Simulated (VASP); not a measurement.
Input of a VASP 6.6.1 run:

Contents of INCAR:

```
SYSTEM = GdTeCl
PREC = Accurate
ENCUT = 520
EDIFF = 1E-6
ISMEAR = 0
SIGMA = 0.1
LREAL = .False.
LASPH = .True.
NELM = 150
ALGO = Normal
ISIF = 2
LWAVE = .False.
LCHARG = .False.
ISPIN = 2
MAGMOM = 7.74 0 0
LORBIT = 11
LMAXMIX = 6
LDAU = .True.
LDAUTYPE = 2
LDAUL = 3 -1 -1
LDAUU = 6 0 0
LDAUJ = 0 0 0
LDAUPRINT = 1
LDIPOL = .True.
IDIPOL = 3
DIPOL = 0.5 0.5 0.500
GGA = PE
IVDW = 12
NBANDS = 26
```

The input KPOINTS:

```
regular mesh
0
Gamma
  6 6 1
  0 0 0
```

Contents of POSCAR:

```
GdTeCl
1.0
    4.2782771200      0.0000000000      0.0000000000
   -2.1391385600      3.7050966703      0.0000000000
    0.0000000000      0.0000000000     32.0000000000
Gd Te Cl
1 1 1
Direct
    0.0000000000      0.0000000000      0.5000000000
    0.3333333333      0.6666666667      0.5544369073
    0.6666666667      0.3333333333      0.4455630927
```

Potentials or basis: VASP PAW PBE potentials, release 64 (Gd, Te, Cl).

Command:

```bash
$ cat potpaw_PBE.64/Gd/POTCAR potpaw_PBE.64/Te/POTCAR potpaw_PBE.64/Cl/POTCAR > POTCAR
$ mpirun -np 1 vasp_std > vasp.out
```

(1) Predict the band gap on the k mesh.

(2) What does it give for the site moments?

## Answers

(1) 1.66 eV, indirect (least direct gap 2.00 eV).

(2) Gd +6.88; Te -0.06; Cl -0.02 μB.

Caveat: spin-orbit coupling is left out, which moves the levels of the heavy elements.

Cost: the PBE+D3(BJ)+U single point behind this (3 atoms in its input) took 5.7 min of wall time on one MPI rank of AMD EPYC 9R45 (Zen 5). The host was shared, so the time is rough.
